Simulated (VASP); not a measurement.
All values below come from LDA (Ceperley-Alder, Perdew-Zunger), VASP's LDA PAW potentials (set 64) (plane waves; VASP).

Input for VASP

File KPOINTS:
```
Automatic mesh
0
gamma
 6 6 4
0 0 0
```

**POSCAR**
```
ZnSe
1
    3.8642359971     0.0000000000     0.0000000000
    0.0000000000     3.8642359971     0.0000000000
    0.0000000000     0.0000000000     5.6508546195
Zn Se
2 2
Direct
  0.0000000000   0.0000000000   0.0000000000
  0.5000000000   0.5000000000   0.5000000000
  0.5000000000   0.0000000000   0.2500000000
  0.0000000000   0.5000000000   0.7500000000
```

INCAR:
```
ALGO = Normal
EDIFF = 1E-6
EDIFFG = -0.01
ENCUT = 500
IBRION = 2
ISIF = 3
ISMEAR = 0
LASPH = .True.
LATTICE_CONSTRAINTS = .FALSE. .FALSE. .TRUE.
LCHARG = .False.
LMAXMIX = 4
LREAL = .False.
LWAVE = .False.
NELM = 100
NSW = 30
PREC = Accurate
SIGMA = 0.05
SYSTEM = ZnSe
```

POTCAR, in this order: Zn Se (LDA.64 set). Program: vasp_std.

What VASP printed:

**OSZICAR**
```
       N       E                     dE             d eps       ncg     rms          rms(c)
DAV:   1     0.221992446614E+03    0.22199E+03   -0.17324E+04  1328   0.189E+03
DAV:   2     0.449178948209E+01   -0.21750E+03   -0.21260E+03  1410   0.364E+02
DAV:   3    -0.149670277520E+02   -0.19459E+02   -0.19390E+02  1536   0.112E+02
DAV:   4    -0.153475623122E+02   -0.38053E+00   -0.38004E+00  1482   0.157E+01
DAV:   5    -0.153507555890E+02   -0.31933E-02   -0.31930E-02  1520   0.140E+00    0.817E+00
DAV:   6    -0.147507900536E+02    0.59997E+00   -0.15823E+00  1730   0.378E+01    0.602E+00
DAV:   7    -0.147283935245E+02    0.22397E-01   -0.11055E+00  1416   0.668E+00    0.214E+00
DAV:   8    -0.147183547808E+02    0.10039E-01   -0.29584E-02  1684   0.237E+00    0.666E-01
DAV:   9    -0.147166545171E+02    0.17003E-02   -0.93373E-03  1788   0.156E+00    0.113E-01
DAV:  10    -0.147166459880E+02    0.85291E-05   -0.41767E-04  1650   0.334E-01    0.689E-02
DAV:  11    -0.147166622886E+02   -0.16301E-04   -0.99464E-05  1970   0.115E-01    0.942E-03
DAV:  12    -0.147166610842E+02    0.12044E-05   -0.19277E-05  1730   0.921E-02    0.371E-03
DAV:  13    -0.147166612396E+02   -0.15537E-06   -0.16012E-06   866   0.218E-02
   1 F= -.14716661E+02 E0= -.14716661E+02  d E =-.147167E+02
       N       E                     dE             d eps       ncg     rms          rms(c)
DAV:   1    -0.147410258813E+02   -0.24365E-01   -0.40641E-01  1548   0.982E+00    0.110E+00
DAV:   2    -0.147235123923E+02    0.17513E-01   -0.85775E-02  1512   0.618E+00    0.478E-01
DAV:   3    -0.147203785822E+02    0.31338E-02   -0.38162E-03  1506   0.645E-01    0.238E-01
DAV:   4    -0.147193533057E+02    0.10253E-02   -0.84954E-04  1612   0.344E-01    0.559E-02
DAV:   5    -0.147193303631E+02    0.22943E-04   -0.30887E-04  1726   0.271E-01    0.128E-02
DAV:   6    -0.147193355370E+02   -0.51739E-05   -0.92369E-05  1464   0.134E-01    0.929E-03
DAV:   7    -0.147193355560E+02   -0.19027E-07   -0.10401E-05  1740   0.435E-02    0.624E-03
DAV:   8    -0.147193351279E+02    0.42811E-06   -0.17385E-06   720   0.230E-02
   2 F= -.14719335E+02 E0= -.14719335E+02  d E =-.267389E-02
       N       E                     dE             d eps       ncg     rms          rms(c)
DAV:   1    -0.147224686495E+02   -0.31331E-02   -0.53365E-02  1548   0.352E+00    0.397E-01
DAV:   2    -0.147201637077E+02    0.23049E-02   -0.11354E-02  1500   0.228E+00    0.173E-01
DAV:   3    -0.147197518813E+02    0.41183E-03   -0.50396E-04  1506   0.241E-01    0.860E-02
DAV:   4    -0.147196178715E+02    0.13401E-03   -0.11710E-04  1556   0.124E-01    0.206E-02
DAV:   5    -0.147196147174E+02    0.31541E-05   -0.42335E-05  1704   0.104E-01    0.492E-03
DAV:   6    -0.147196153995E+02   -0.68205E-06   -0.12746E-05  1302   0.498E-02    0.343E-03
DAV:   7    -0.147196153937E+02    0.57130E-08   -0.13819E-06   708   0.166E-02
   3 F= -.14719615E+02 E0= -.14719615E+02  d E =-.295415E-02
```

### OUTCAR
```
------------------------ aborting loop because EDIFF is reached ----------------------------------------
  FORCE on cell =-STRESS in cart. coord.  units (eV):
  Direction    XX          YY          ZZ          XY          YZ          ZX
  --------------------------------------------------------------------------------------
  Total        0.9898777      0.9898777      0.0059324      0.0000000      0.0000000     -0.0000000
  in kB       18.6196617     18.6196617      0.1115894      0.0000000      0.0000000     -0.0000000
  external PRESSURE =      12.4503043 kB  Pullay stress =       0.0000000 kB
  volume of cell :       85.18
      direct lattice vectors                 reciprocal lattice vectors
     3.864235997  0.000000000  0.000000000     0.258783366  0.000000000  0.000000000
     0.000000000  3.864235997  0.000000000     0.000000000  0.258783366  0.000000000
     0.000000000  0.000000000  5.704177640     0.000000000  0.000000000  0.175310108
  FREE ENERGIE OF THE ION-ELECTRON SYSTEM (eV)
  ---------------------------------------------------
  free  energy   TOTEN  =       -14.7196153937 eV

  energy  without entropy=      -14.7196153937  energy(sigma->0) =      -14.71961539

 reached required accuracy - stopping structural energy minimisation
```
(Selected blocks of OUTCAR.)

CONTCAR:
```
ZnSe
   1.00000000000000
     3.8642359971000002    0.0000000000000000    0.0000000000000000
     0.0000000000000000    3.8642359971000002    0.0000000000000000
     0.0000000000000000    0.0000000000000000    5.7041776401481998
  Zn              Se
     2     2
Direct
     0.0000000000000000    0.0000000000000000    0.0000000000000000
     0.5000000000000000    0.5000000000000000    0.5000000000000000
     0.5000000000000000    0.0000000000000000    0.2500000000000000
     0.0000000000000000    0.5000000000000000    0.7500000000000000
```

The compound is ZnSe in the zinc blende structure. This cell is a film held at an in-plane strain of -2 % and -2 %. Symmetry was kept, so distortions that lower it aren't found.
